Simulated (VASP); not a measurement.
# BaGaNi (BaGaNi in the AlB2 type) (P-6m2) in VASP: vibrations by perturbation theory with PBEsol

Aim: the vibrations by perturbation theory of BaGaNi (BaGaNi in the AlB2 type) with PBEsol.

Program: VASP 6.6.1. These are calculated values, not measurements. Logs are shortened: lines on timing, memory, paths and dates and some standing lists are left out, and cuts for length are marked.

### Step 1. The cell of the first run

The structure is hexagonal, space group P-6m2 (No. 187). The conventional cell has a = 4.175 Å, b = 4.175 Å, c = 4.786 Å, α = 90.00°, β = 90.00°, γ = 120.00°. Ba (site symmetry -6m2) has 6 Ga at 3.40 Å and 6 Ni at 3.40 Å and 6 Ba at 4.17 Å within 4.5 Å. Ga (site symmetry -6m2) has 3 Ni at 2.41 Å within 3.2 Å. Within 3.2 Å of Ni (site symmetry -6m2) lie 3 Ga at 2.41 Å.

### Step 2. Vibrations by perturbation theory, PBEsol

Contents of INCAR:

```
PREC = Accurate
ENCUT = 520
EDIFF = 1E-8
ISMEAR = 1
SIGMA = 0.2
LREAL = F
LASPH = T
NELM = 60
ALGO = Fast
ISIF = 2
LWAVE = F
LCHARG = T
GGA = PS
NBANDS = 24
IBRION = 8
NSW = 1
```

Contents of KPOINTS:

```
regular mesh
0
Gamma
  4 4 4
```

Contents of POSCAR:

```
BaGaNi
1.0
    4.1748180134     -0.0000025702      0.0000000000
   -2.0874067808      3.6154997408      0.0000000000
    0.0000000000      0.0000000000      4.7860410272
Ba Ga Ni
1 1 1
Direct
    0.0000000000      0.0000000000      0.0000000000
    0.3333333333      0.6666666667      0.5000000000
    0.6666666667      0.3333333333      0.5000000000
```

Potentials or basis: VASP PAW PBE potentials, release 64 (Ba_sv, Ga_d, Ni).

Command:

```sh
$ cat potpaw_PBE.64/Ba_sv/POTCAR potpaw_PBE.64/Ga_d/POTCAR potpaw_PBE.64/Ni/POTCAR > POTCAR
$ mpirun -np 1 vasp_std > vasp.out
```

OUTCAR:

```text
PREC = Accurate
   ENCUT = 520
   EDIFF = 1E-8
   ISMEAR = 1
   LREAL = F
   LASPH = T
   NELM = 60
   ISIF = 2
   GGA = PS
   IBRION = 8
   NSW = 1

 ion  position               nearest neighbor table
   1  0.000  0.000  0.000-   2 3.40   3 3.40   2 3.40   3 3.40   2 3.40   2 3.40   3 3.40   3 3.40
                             3 3.40   3 3.40   2 3.40   2 3.40
   2  0.333  0.667  0.500-   3 2.41   3 2.41   3 2.41   1 3.40   1 3.40   1 3.40   1 3.40   1 3.40
                             1 3.40
   3  0.667  0.333  0.500-   2 2.41   2 2.41   2 2.41   1 3.40   1 3.40   1 3.40   1 3.40   1 3.40
                             1 3.40

  LATTYP: Found a hexagonal cell.
 ALAT       =     4.1748180134
 C/A-ratio  =     1.1464071037

  Lattice vectors:

 A1 = (   4.1748180134,  -0.0000025702,   0.0000000000)
 A2 = (  -2.0874067808,   3.6154997408,   0.0000000000)
 A3 = (   0.0000000000,   0.0000000000,   4.7860410272)

Analysis of symmetry for initial positions (statically):
=====================================================================
 Subroutine PRICEL returns:
 Original cell was already a primitive cell.

 Routine SETGRP: Setting up the symmetry group for a
 hexagonal supercell.

 Subroutine GETGRP returns: Found 12 space group operations
 (whereof 12 operations were pure point group operations)
 out of a pool of 24 trial point group operations.

The static configuration has the point symmetry D_3h.

Analysis of symmetry for dynamics (positions and initial velocities):
=====================================================================
 Subroutine PRICEL returns:
 Original cell was already a primitive cell.

 Routine SETGRP: Setting up the symmetry group for a
 hexagonal supercell.

 Subroutine GETGRP returns: Found 12 space group operations
 (whereof 12 operations were pure point group operations)
 out of a pool of 24 trial point group operations.

The dynamic configuration has the point symmetry D_3h.

 Subroutine INISYM returns: Found 12 space group operations
 (whereof 12 operations are pure point group operations),
 and found     1 'primitive' translations

----------------------------------------------------------------------------------------

                                     Primitive cell

  volume of cell :      72.2407

  direct lattice vectors                    reciprocal lattice vectors
     4.174818013 -0.000002570  0.000000000     0.239531484  0.138293370  0.000000000
    -2.087406781  3.615499741  0.000000000     0.000000170  0.276587036  0.000000000
     0.000000000  0.000000000  4.786041027     0.000000000  0.000000000  0.208940959

  length of vectors
     4.174818013  4.174818013  4.786041027     0.276587036  0.276587036  0.208940959

  position of ions in fractional coordinates (direct lattice)
     0.000000000  0.000000000  0.000000000
     0.333333333  0.666666667  0.500000000
     0.666666667  0.333333333  0.500000000

  ion indices of the primitive-cell ions
   primitive index   ion index
                 1           1
                 2           2
                 3           3

----------------------------------------------------------------------------------------

 KPOINTS: regular mesh

Automatic generation of k-mesh.
 Grid dimensions read from file:
 generate k-points for:    4    4    4

 Generating k-lattice:
[... 83 lines left out ...]
  energy-cutoff  :      520.00
  volume of cell :       72.24
 maximum number of plane-waves:      1974
 NGX is ok and might be reduce to    32
   NGX = 15   NGY = 15   NGZ = 17

--------------------------------------- Ionic step        1  -------------------------------------------

 number of electron      32.9999987 magnetization

 Free energy of the ion-electron system (eV)
  ---------------------------------------------------
  ext. energy  EPLUGINS =         0.00000000
  ---------------------------------------------------
  free energy    TOTEN  =       -12.25099012 eV

  energy without entropy =      -12.24103222  energy(sigma->0) =      -12.24767082

 E-fermi :   4.2493     XC(G=0): -10.1703

 val. band max:        4.2352872502   @ k =   0.2500   0.2500   0.5000
 cond. band min:       4.2641884360   @ k =   0.2500   0.0000   0.5000
 fundamental gap:      0.0289011858
 Fermi energy:         4.2493366054

 k-point     1 :       0.0000    0.0000    0.0000
  band No.  band energies     occupation
      1     -23.4892      2.00000
      2     -10.2477      2.00000
      3     -10.1923      2.00000
      4     -10.1923      2.00000
      5     -10.1428      2.00000
      6     -10.1428      2.00000
[... 313 lines left out ...]
     23      11.1878      0.00000
     24      11.3014      0.00000

------------------------ aborting loop because EDIFF is reached ----------------------------------------

  FORCE on cell =-STRESS in cart. coord.  units (eV):
  Direction    XX          YY          ZZ          XY          YZ          ZX
  --------------------------------------------------------------------------------------
  -------------------------------------------------------------------------------------
  Total        0.3635382      0.3635382     -0.2600634      0.0000000     -0.0000000      0.0000000
  in kB        8.0626621      8.0626621     -5.7677675      0.0000000     -0.0000000      0.0000000
  external PRESSURE =       3.4525189 kB  Pullay stress =       0.0000000 kB

 VOLUME and BASIS-vectors are now :
 -----------------------------------------------------------------------------
  energy-cutoff  :      520.00
  volume of cell :       72.24
      direct lattice vectors                 reciprocal lattice vectors
     4.174818013 -0.000002570  0.000000000     0.239531484  0.138293370  0.000000000
    -2.087406781  3.615499741  0.000000000     0.000000170  0.276587036  0.000000000
     0.000000000  0.000000000  4.786041027     0.000000000  0.000000000  0.208940959

 POSITION                                       TOTAL-FORCE (eV/Angst)
 -----------------------------------------------------------------------------------
      0.00000      0.00000      0.00000        -0.000000      0.000000      0.000000
      0.00000      2.41033      2.39302        -0.000000      0.000000      0.000000
      2.08741      1.20516      2.39302         0.000000     -0.000000      0.000000
 -----------------------------------------------------------------------------------
    total drift:                                0.000002     -0.000001     -0.000000

  FREE ENERGIE OF THE ION-ELECTRON SYSTEM (eV)
  ---------------------------------------------------
  free  energy   TOTEN  =       -12.2509901170 eV

  energy  without entropy=      -12.2410322230  energy(sigma->0) =      -12.24767082

[... ionic steps 2 to 9 ...]

--------------------------------------- Ionic step       10  -------------------------------------------

------------------------ aborting loop because EDIFF is reached ----------------------------------------

[... ionic steps 11 to 11 ...]

--------------------------------------- Ionic step       12  -------------------------------------------

 Free energy of the ion-electron system (eV)
  ---------------------------------------------------
  ---------------------------------------------------
  free energy    TOTEN  =        -0.19108350 eV

  energy without entropy =       -0.19108353

------------------------ aborting loop because EDIFF is reached ----------------------------------------

 INTERNAL STRAIN TENSOR  FOR ION    3  DIRECTION 3   (eV/Angst):
 -----------------------------------------------------------------------------
    -0.01149 -0.00000  0.00000
    -0.00000 -0.01149  0.00000
     0.00000  0.00000 -0.00441

 INTERNAL STRAIN TENSOR FOR ION    3 for displacements in x,y,z  (eV/Angst):
          X           Y           Z          XY          YZ          ZX
  --------------------------------------------------------------------------------
  x     0.00001    -0.00001    -0.00000     5.79341     0.00000     0.00000
  y     5.79341    -5.79341     0.00000    -0.00001     0.00000     0.00000
  z     0.00000     0.00000     0.00000     0.00000     0.00000     0.00000

 SECOND DERIVATIVES (NOT SYMMETRIZED)
 ------------------------------------
               1X          1Y          1Z          2X          2Y          2Z          3X          3Y          3Z
  1X    -2.307063   -0.000000    0.000000    1.663323    0.000000    0.000000    0.643739    0.000000    0.000000
  1Y    -0.000000   -2.307063    0.000000    0.000000    1.663323    0.000000    0.000000    0.643739    0.000000
  1Z     0.000000   -0.000000   -3.404093    0.000000   -0.000000    2.945798    0.000000    0.000000    0.458295
  2X     1.658459    0.000000    0.000000   -5.860003   -0.000000    0.000000    4.201544    0.000000    0.000000
  2Y     0.000000    1.658459    0.000000   -0.000000   -5.860003    0.000000    0.000000    4.201544    0.000000
  2Z    -0.000000    0.000000    2.982799    0.000000    0.000000   -3.448632   -0.000000    0.000000    0.465833
  3X     0.606759    0.000000    0.000000    4.151354    0.000000    0.000000   -4.758113   -0.000000    0.000000
  3Y     0.000000    0.606759    0.000000    0.000000    4.151354    0.000000   -0.000000   -4.758113    0.000000
  3Z     0.000000    0.000000    0.400382   -0.000000    0.000000    0.404083    0.000000    0.000000   -0.804465

 Eigenvectors and eigenvalues of the dynamical matrix
 ----------------------------------------------------

   1 f  =    6.019809 THz    37.823576 2PiTHz  200.799218 cm-1    24.895919 meV
             X         Y         Z           dx          dy          dz
      0.000000  0.000000  0.000000    -0.054574   -0.013128   -0.000000
      0.000001  2.410332  2.393021     0.699072    0.168160   -0.000000
      2.087410  1.205165  2.393021    -0.673515   -0.162012    0.000000
[... 43 lines left out ...]
   9 f/i=    0.063688 THz     0.400165 2PiTHz    2.124412 cm-1     0.263393 meV
             X         Y         Z           dx          dy          dz
      0.000000  0.000000  0.000000    -0.000000    0.000000   -0.708695
      0.000001  2.410332  2.393021    -0.000000    0.000000   -0.502030
      2.087410  1.205165  2.393021    -0.000000    0.000000   -0.495698

--------------------------------------------------------------------------------------------------------

 ELASTIC MODULI CONTR FROM IONIC RELAXATION (kBar)
 Direction    XX          YY          ZZ          XY          YZ          ZX
 --------------------------------------------------------------------------------
 XX        -163.1557    163.1557     -0.0000     -0.0000     -0.0000      0.0000
 YY         163.1557   -163.1557      0.0000     -0.0000      0.0000     -0.0000
 ZZ          -0.0000      0.0000     -0.0000      0.0000     -0.0000     -0.0000
 XY          -0.0000     -0.0000      0.0000   -163.1557     -0.0000      0.0000
 YZ          -0.0000      0.0000     -0.0000     -0.0000     -0.0000      0.0000
 ZX           0.0000     -0.0000     -0.0000      0.0000      0.0000     -0.0000
 --------------------------------------------------------------------------------
```

Run time: 8.7 min. Hardware: 1 thread of Intel Xeon 6975P-C (Granite Rapids), shared host; peak memory 0.34 GiB.

What came out:

* Highest phonon frequency at Γ: 201 cm⁻¹

Phonon frequencies in cm⁻¹ (negative: imaginary):
| q point | frequencies |
| --- | --- |
| (0.000, 0.000, 0.000) | -2 -1 -1 70 96 96 138 201 201 |

Caveat: the k points lie up to 0.43 Å⁻¹ apart; the PAW data sets were made with another functional, which shifts forces and pressure a little; spin-orbit coupling is left out, which moves the levels of the heavy elements.
